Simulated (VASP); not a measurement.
# ZrAgPd (ZrAgPd in the AlB2 type) (P-6m2) in VASP: a series of runs

Runs on ZrAgPd (ZrAgPd in the AlB2 type). Level: PBE. Tasks: single point, relaxation of cell and atoms.

Program: VASP 6.6.1. These are calculated values, not measurements. Logs are shortened: lines on timing, memory, paths and dates and some standing lists are left out, and cuts for length are marked.

### 1 The cell of the first run

It takes space group P-6m2 (No. 187, hexagonal). The conventional cell has a = 4.673 Å, b = 4.673 Å, c = 2.891 Å, α = 90.00°, β = 90.00°, γ = 120.00°. Zr (site symmetry -6m2) has 2 Zr at 2.89 Å and 6 Pd at 3.06 Å and 6 Ag at 3.06 Å within 3.8 Å. Within 3.6 Å of Ag (site symmetry -6m2) lie 3 Pd at 2.70 Å and 2 Ag at 2.89 Å and 6 Zr at 3.06 Å. Pd (site symmetry -6m2) has 3 Ag at 2.70 Å and 2 Pd at 2.89 Å and 6 Zr at 3.06 Å within 3.6 Å.

### 2 Single point, PBE

File INCAR:

```
SYSTEM = ZrAgPd
ALGO = Fast
EDIFF = 1E-6
ENCUT = 520
GGA = PE
ISIF = 2
ISMEAR = 1
LASPH = .True.
LCHARG = .False.
LREAL = .False.
LWAVE = .False.
NBANDS = 24
NELM = 100
PREC = Accurate
SIGMA = 0.2
```

File KPOINTS:

```
k-points
0
Gamma
  6 6 10
  0 0 0
```

File POSCAR:

```
ZrAgPd
1.0
    4.6732257467      0.0000000000      0.0000000000
   -2.3366128733      4.0471322142      0.0000000000
    0.0000000000      0.0000000000      2.8909629937
Zr Ag Pd
1 1 1
Direct
    0.0000000000      0.0000000000      0.0000000000
    0.3333333333      0.6666666667      0.5000000000
    0.6666666667      0.3333333333      0.5000000000
```

Potentials or basis: VASP PAW PBE potentials, release 64 (Zr_sv, Ag, Pd).

Run with:

```
$ cat potpaw_PBE.64/Zr_sv/POTCAR potpaw_PBE.64/Ag/POTCAR potpaw_PBE.64/Pd/POTCAR > POTCAR
$ mpirun -np 1 vasp_std > vasp.out
```

OUTCAR:

```text
SYSTEM = ZrAgPd
   EDIFF = 1E-6
   ENCUT = 520
   GGA = PE
   ISIF = 2
   ISMEAR = 1
   LASPH = .True.
   LREAL = .False.
   NELM = 100
   PREC = Accurate

 ion  position               nearest neighbor table
   1  0.000  0.000  0.000-   2 3.06   3 3.06   2 3.06   3 3.06   2 3.06   2 3.06   3 3.06   3 3.06
                             3 3.06   3 3.06   2 3.06   2 3.06
   2  0.333  0.667  0.500-   3 2.70   3 2.70   3 2.70   1 3.06   1 3.06   1 3.06   1 3.06   1 3.06
                             1 3.06
   3  0.667  0.333  0.500-   2 2.70   2 2.70   2 2.70   1 3.06   1 3.06   1 3.06   1 3.06   1 3.06
                             1 3.06

  LATTYP: Found a hexagonal cell.
 ALAT       =     4.6732257467
 C/A-ratio  =     0.6186225854

  Lattice vectors:

 A1 = (   4.6732257467,   0.0000000000,   0.0000000000)
 A2 = (  -2.3366128733,   4.0471322142,   0.0000000000)
 A3 = (   0.0000000000,   0.0000000000,   2.8909629937)

Analysis of symmetry for initial positions (statically):
=====================================================================
 Subroutine PRICEL returns:
 Original cell was already a primitive cell.

 Routine SETGRP: Setting up the symmetry group for a
 hexagonal supercell.

 Subroutine GETGRP returns: Found 12 space group operations
 (whereof 12 operations were pure point group operations)
 out of a pool of 24 trial point group operations.

The static configuration has the point symmetry D_3h.

Analysis of symmetry for dynamics (positions and initial velocities):
=====================================================================
 Subroutine PRICEL returns:
 Original cell was already a primitive cell.

 Routine SETGRP: Setting up the symmetry group for a
 hexagonal supercell.

 Subroutine GETGRP returns: Found 12 space group operations
 (whereof 12 operations were pure point group operations)
 out of a pool of 24 trial point group operations.

The dynamic configuration has the point symmetry D_3h.

 Subroutine INISYM returns: Found 12 space group operations
 (whereof 12 operations are pure point group operations),
 and found     1 'primitive' translations

----------------------------------------------------------------------------------------

                                     Primitive cell

  volume of cell :      54.6773

[... 88 lines left out ...]
   ENCUT  =  520.0 eV  38.22 Ry    6.18 a.u.   8.69  8.69  5.38*2*pi/ulx,y,z
   NELM   =    100;   NELMIN=  2; NELMDL= -5     # of ELM steps
   EDIFF  = 0.1E-05   stopping-criterion for ELM
   LREAL  =      F    real-space projection
   EDIFFG = 0.1E-04   stopping-criterion for IOM
   NSW    =      0    number of steps for IOM
   IBRION =     -1    ionic relax: 0-MD 1-quasi-New 2-CG
   NFREE  =      0    steps in history (QN), initial steepest desc. (CG)
   ISIF   =      2    stress and relaxation
   ISYM   =      2    0-nonsym 1-usesym 2-fastsym
   POTIM  = 0.5000    time-step for ionic-motion
   TEBEG  =    0.0;   TEEND  =   0.0 temperature during run
   PSTRESS=    0.0 pullay stress
   NELECT =      33.0000    total number of electrons
   NUPDOWN=      -1.0000    fix difference up-down
   EMIN   =  10.00;   EMAX   =-10.00  energy-range for DOS
   EFERMI =   0.00;   METHOD = LEGACY
   ISMEAR =     1;   SIGMA  =   0.20  broadening in eV -4-tet -1-fermi 0-gaus
   EFERMI_NEDOS =   21; number of points for ismear=-14 and -15
   IALGO  =     68    algorithm
   IMIX   =      4    mixing-type and parameters
     AMIX     =   0.40;   BMIX     =  1.00
     AMIX_MAG =   1.60;   BMIX_MAG =  1.00
  volume/ion in A,a.u.               =      18.23       122.99
  Fermi-wavevector in a.u.,A,eV,Ry     =   1.383494  2.614424 26.042304  1.914055
  Thomas-Fermi vector in A             =   2.508087
   LORBIT       =      0    0 simple, 1 ext, 2 COOP (PROOUT), +10 PAW based schemes
   GGA     = PE    functional components
   LHFCALC =     F    Hartree Fock is set to
   AEXX    =    0.0000 exact exchange contribution
   IVDW    =     0    specifies the selected vdW correction
   LEPSILON=     F    determine dielectric tensor
   LRPA    =     F    only Hartree local field effects (RPA)
 non-spin polarized calculation
 RMM-DIIS sequential band-by-band and
 Methfessel and Paxton  Order N= 1 SIGMA  =   0.20
  energy-cutoff  :      520.00
  volume of cell :       54.68
 maximum number of plane-waves:      1487
 NGX is ok and might be reduce to    36
   NGX = 17   NGY = 17   NGZ = 11

 number of electron      32.9999999 magnetization

 Free energy of the ion-electron system (eV)
  ---------------------------------------------------
  ext. energy  EPLUGINS =         0.00000000
  ---------------------------------------------------
  free energy    TOTEN  =       -17.42232139 eV

  energy without entropy =      -17.41784597  energy(sigma->0) =      -17.42082958

 E-fermi :   9.2167     XC(G=0): -12.0327

 val. band max:        9.2160430106   @ k =   0.1667   0.0000   0.2000
 cond. band min:       9.2194991135   @ k =   0.3333  -0.0000   0.3000
 fundamental gap:      0.0034561029
 Fermi energy:         9.2166506309

 k-point     1 :       0.0000    0.0000    0.0000
  band No.  band energies     occupation
      1     -39.9076      2.00000
      2     -17.9505      2.00000
      3     -17.9505      2.00000
      4     -17.2361      2.00000
      5       2.3042      2.00000
      6       3.4664      2.00000
[... 637 lines left out ...]
     23      16.8625      0.00000
     24      17.0505      0.00000

 [... further k-points ...]

------------------------ aborting loop because EDIFF is reached ----------------------------------------

  FORCE on cell =-STRESS in cart. coord.  units (eV):
  Direction    XX          YY          ZZ          XY          YZ          ZX
  --------------------------------------------------------------------------------------
  -------------------------------------------------------------------------------------
  Total       -0.0565183     -0.0565183     -0.0096840     -0.0000000      0.0000000      0.0000000
  in kB       -1.6561232     -1.6561232     -0.2837642     -0.0000000      0.0000000      0.0000000
  external PRESSURE =      -1.1986702 kB  Pullay stress =       0.0000000 kB

 VOLUME and BASIS-vectors are now :
 -----------------------------------------------------------------------------
  energy-cutoff  :      520.00
  volume of cell :       54.68
      direct lattice vectors                 reciprocal lattice vectors
     4.673225747  0.000000000  0.000000000     0.213984955  0.123544271  0.000000000
    -2.336612873  4.047132214  0.000000000     0.000000000  0.247088542  0.000000000
     0.000000000  0.000000000  2.890962994     0.000000000  0.000000000  0.345905500

 POSITION                                       TOTAL-FORCE (eV/Angst)
 -----------------------------------------------------------------------------------
      0.00000      0.00000      0.00000         0.000000      0.000000      0.000000
     -0.00000      2.69809      1.44548        -0.000000     -0.000000      0.000000
      2.33661      1.34904      1.44548        -0.000000     -0.000000      0.000000
 -----------------------------------------------------------------------------------
    total drift:                               -0.000000      0.000000     -0.000000

  FREE ENERGIE OF THE ION-ELECTRON SYSTEM (eV)
  ---------------------------------------------------
  free  energy   TOTEN  =       -17.4223213878 eV

  energy  without entropy=      -17.4178459660  energy(sigma->0) =      -17.42082958
```

It took 1.8 min on 1 thread of Intel Xeon Platinum 8259CL at 2.50GHz (Skylake/Cascade Lake), shared host; peak memory 0.21 GiB.

Results:

| Item | Value |
| --- | --- |
| Free energy | -17.4223 eV |
| Pressure | -0.1 GPa |
| Band gap on the k mesh | zero (an odd number of electrons rules out a gap without spin polarisation) |

Stress tensor (GPa, compression positive):
```
-0.17  0.00  0.00
 0.00 -0.17  0.00
 0.00  0.00 -0.03
```

### 3 Relaxation of cell and atoms, PBE

File INCAR:

```
PREC = Accurate ; ENCUT = 600
EDIFF = 1E-7 ; ISMEAR = 1
SIGMA = 0.2 ; LREAL = False
LASPH = True ; NELM = 80
ALGO = Normal ; ISIF = 3
LWAVE = False ; LCHARG = False
GGA = PE ; IBRION = 2
NSW = 80 ; EDIFFG = -0.001
```

File KPOINTS:

```
Automatic mesh
0
Gamma
  6 6 10
```

File POSCAR:

```
ZrAgPd
1.0
    4.6692040139      0.0000000000      0.0000000000
   -2.3346020069      4.0436492915      0.0000000000
    0.0000000000      0.0000000000      2.8938854383
Zr Ag Pd
1 1 1
Direct
    0.0000000000      0.0000000000      0.0000000000
    0.3333333333      0.6666666667      0.5000000000
    0.6666666667      0.3333333333      0.5000000000
```

Potentials or basis: VASP PAW PBE potentials, release 64 (Zr_sv, Ag, Pd).

Run with:

```
$ cat potpaw_PBE.64/Zr_sv/POTCAR potpaw_PBE.64/Ag/POTCAR potpaw_PBE.64/Pd/POTCAR > POTCAR
$ mpirun -np 1 vasp_std > vasp.out
```

OUTCAR:

```text
PREC = Accurate
   ENCUT = 600
   EDIFF = 1E-7
   ISMEAR = 1
   LREAL = False
   LASPH = True
   NELM = 80
   ISIF = 3
   GGA = PE
   IBRION = 2
   NSW = 80
   EDIFFG = -0.001

 ion  position               nearest neighbor table
   1  0.000  0.000  0.000-   2 3.06   3 3.06   2 3.06   3 3.06   2 3.06   2 3.06   3 3.06   3 3.06
                             3 3.06   3 3.06   2 3.06   2 3.06
   2  0.333  0.667  0.500-   3 2.70   3 2.70   3 2.70   1 3.06   1 3.06   1 3.06   1 3.06   1 3.06
                             1 3.06
   3  0.667  0.333  0.500-   2 2.70   2 2.70   2 2.70   1 3.06   1 3.06   1 3.06   1 3.06   1 3.06
                             1 3.06

  LATTYP: Found a hexagonal cell.
 ALAT       =     4.6692040139
 C/A-ratio  =     0.6197813224

  Lattice vectors:

 A1 = (   4.6692040139,   0.0000000000,   0.0000000000)
 A2 = (  -2.3346020069,   4.0436492915,   0.0000000000)
 A3 = (   0.0000000000,   0.0000000000,   2.8938854383)

Analysis of symmetry for initial positions (statically):
=====================================================================
 Subroutine PRICEL returns:
 Original cell was already a primitive cell.

 Routine SETGRP: Setting up the symmetry group for a
 hexagonal supercell.

 Subroutine GETGRP returns: Found 12 space group operations
 (whereof 12 operations were pure point group operations)
 out of a pool of 24 trial point group operations.

The static configuration has the point symmetry D_3h.

Analysis of symmetry for dynamics (positions and initial velocities):
=====================================================================
 Subroutine PRICEL returns:
 Original cell was already a primitive cell.

 Routine SETGRP: Setting up the symmetry group for a
 hexagonal supercell.

[... 147 lines left out ...]

 number of electron      32.9999996 magnetization

 Free energy of the ion-electron system (eV)
  ---------------------------------------------------
  ext. energy  EPLUGINS =         0.00000000
  ---------------------------------------------------
  free energy    TOTEN  =       -17.42195619 eV

  energy without entropy =      -17.41756769  energy(sigma->0) =      -17.42049336

------------------------ aborting loop because EDIFF is reached ----------------------------------------

  FORCE on cell =-STRESS in cart. coord.  units (eV):
  Direction    XX          YY          ZZ          XY          YZ          ZX
  --------------------------------------------------------------------------------------
  -------------------------------------------------------------------------------------
  Total        0.0180972      0.0180972     -0.0375856      0.0000000     -0.0000000      0.0000000
  in kB        0.5306703      0.5306703     -1.1021329      0.0000000     -0.0000000      0.0000000
  external PRESSURE =      -0.0135974 kB  Pullay stress =       0.0000000 kB
[... 92 lines left out ...]
  FREE ENERGIE OF THE ION-ELECTRON SYSTEM (eV)
  ---------------------------------------------------
  free  energy   TOTEN  =       -17.4219757538 eV

  energy  without entropy=      -17.4175306539  energy(sigma->0) =      -17.42049405

[... ionic steps 4 to 7 ...]

--------------------------------------- Ionic step        8  -------------------------------------------

 number of electron      32.9999996 magnetization

------------------------ aborting loop because EDIFF is reached ----------------------------------------
[... 69 lines left out ...]
--------------------------------------- Ionic step       10  -------------------------------------------

 number of electron      32.9999996 magnetization

 Free energy of the ion-electron system (eV)
  ---------------------------------------------------
  ext. energy  EPLUGINS =         0.00000000
  ---------------------------------------------------
  free energy    TOTEN  =       -17.42197697 eV

  energy without entropy =      -17.41753744  energy(sigma->0) =      -17.42049713

 E-fermi :   9.2296     XC(G=0): -12.0379

 val. band max:        9.2291535530   @ k =   0.1667   0.0000   0.2000
 cond. band min:       9.2328661575   @ k =   0.3333   0.0000   0.3000
 fundamental gap:      0.0037126044
 Fermi energy:         9.2296399586

 k-point     1 :       0.0000    0.0000    0.0000
  band No.  band energies     occupation
      1     -39.8928      2.00000
      2     -17.9364      2.00000
      3     -17.9364      2.00000
      4     -17.2229      2.00000
      5       2.3113      2.00000
      6       3.4746      2.00000
[... 541 lines left out ...]
     19      11.1980     -0.00000
     20      11.6175     -0.00000

 [... further k-points ...]

------------------------ aborting loop because EDIFF is reached ----------------------------------------

  FORCE on cell =-STRESS in cart. coord.  units (eV):
  Direction    XX          YY          ZZ          XY          YZ          ZX
  --------------------------------------------------------------------------------------
  -------------------------------------------------------------------------------------
  Total        0.0027131      0.0027131      0.0018061      0.0000000     -0.0000000      0.0000000
  in kB        0.0795746      0.0795746      0.0529707      0.0000000     -0.0000000      0.0000000
  external PRESSURE =       0.0707067 kB  Pullay stress =       0.0000000 kB
[... 18 lines left out ...]
  FREE ENERGIE OF THE ION-ELECTRON SYSTEM (eV)
  ---------------------------------------------------
  free  energy   TOTEN  =       -17.4219769745 eV

  energy  without entropy=      -17.4175374438  energy(sigma->0) =      -17.42049713

 reached required accuracy - stopping structural energy minimisation
```

OSZICAR:

```text
N       E                     dE             d eps       ncg     rms          rms(c)
DAV:   1     0.280861009980E+03    0.28086E+03   -0.19062E+04  1680   0.182E+03
DAV:   2    -0.571339550890E+01   -0.28657E+03   -0.27740E+03  1792   0.415E+02
DAV:   3    -0.182506047615E+02   -0.12537E+02   -0.12199E+02  2476   0.795E+01
[... 70 lines left out ...]
DAV:   4    -0.174219778782E+02    0.12991E-05   -0.52603E-06  2200   0.240E-02    0.385E-03
DAV:   5    -0.174219775690E+02    0.30925E-06   -0.48362E-07  1956   0.608E-03    0.312E-03
DAV:   6    -0.174219771641E+02    0.40487E-06   -0.12991E-07  1184   0.237E-03    0.826E-04
DAV:   7    -0.174219769975E+02    0.16662E-06   -0.78311E-08   960   0.150E-03    0.329E-04
DAV:   8    -0.174219769745E+02    0.23003E-07   -0.28143E-08   852   0.102E-03
  10 F= -.17421977E+02 E0= -.17420497E+02  d E =-.732423E-06
```

CONTCAR:

```text
ZrAgPd
   1.00000000000000
     4.6705925015624583    0.0000000000000172   -0.0000000000000000
    -2.3352962507311994    4.0448517570885327   -0.0000000000000000
     0.0000000000000000   -0.0000000000000000    2.8915470635852336
  Zr              Ag              Pd
     1     1     1
Direct
     0.0000000000000000    0.0000000000000000    1.0000000000000000
     0.3333333332999970    0.6666666667000030    0.5000000000000000
     0.6666666667000030    0.3333333332999970    0.5000000000000000

  0.00000000E+00  0.00000000E+00  0.00000000E+00
  0.00000000E+00  0.00000000E+00  0.00000000E+00
  0.00000000E+00  0.00000000E+00  0.00000000E+00
```

Run time: 5.2 min. Hardware: 1 thread of Intel Xeon Platinum 8259CL at 2.50GHz (Skylake/Cascade Lake), shared host; peak memory 0.24 GiB.

What came out:

| Quantity | Value |
| --- | --- |
| Free energy | -17.4220 eV |
| Relaxed volume | 18.21 Å³/atom |
| Relaxed cell | a = 4.671 Å, b = 4.671 Å, c = 2.892 Å, α = 90.00°, β = 90.00°, γ = 120.00° |
| Space group after relaxing (to 0.1 Å) | P-6m2 (No. 187) |
| Energy gained by relaxing | 0.0 meV/atom |
| Ionic steps | 10 |
| Pressure after relaxing | 0.0 GPa |
| Band gap on the k mesh | zero (an odd number of electrons rules out a gap without spin polarisation) |

Final structure:
```
Zr Ag Pd
1.0
     4.67059    0.00000    0.00000
    -2.33530    4.04485    0.00000
     0.00000    0.00000    2.89155
Zr Ag Pd
1 1 1
Cartesian
  0.0000 0.0000 2.8915
  0.0000 2.6966 1.4458
  2.3353 1.3483 1.4458
```

Levels at points of the mesh, in eV from the Fermi level:
| k point | band 13 | band 14 | band 15 | band 16 | band 17 | band 18 | band 19 | band 20 |
| --- | --- | --- | --- | --- | --- | --- | --- | --- |
| (0.00, 0.00, 0.00) | -3.19 | -1.71 | -1.71 | -0.98 | -0.66 | -0.66 | 3.99 | 3.99 |
| (0.50, 0.00, 0.00) | -2.67 | -1.74 | -1.64 | -1.63 | -0.73 | 0.84 | 1.91 | 1.92 |
| (0.00, 0.00, 0.50) | -3.04 | -2.16 | -1.67 | 1.22 | 1.23 | 1.23 | 2.92 | 2.92 |
| (0.50, 0.00, 0.50) | -2.21 | -1.87 | -1.00 | -0.34 | 0.37 | 1.48 | 1.84 | 2.66 |
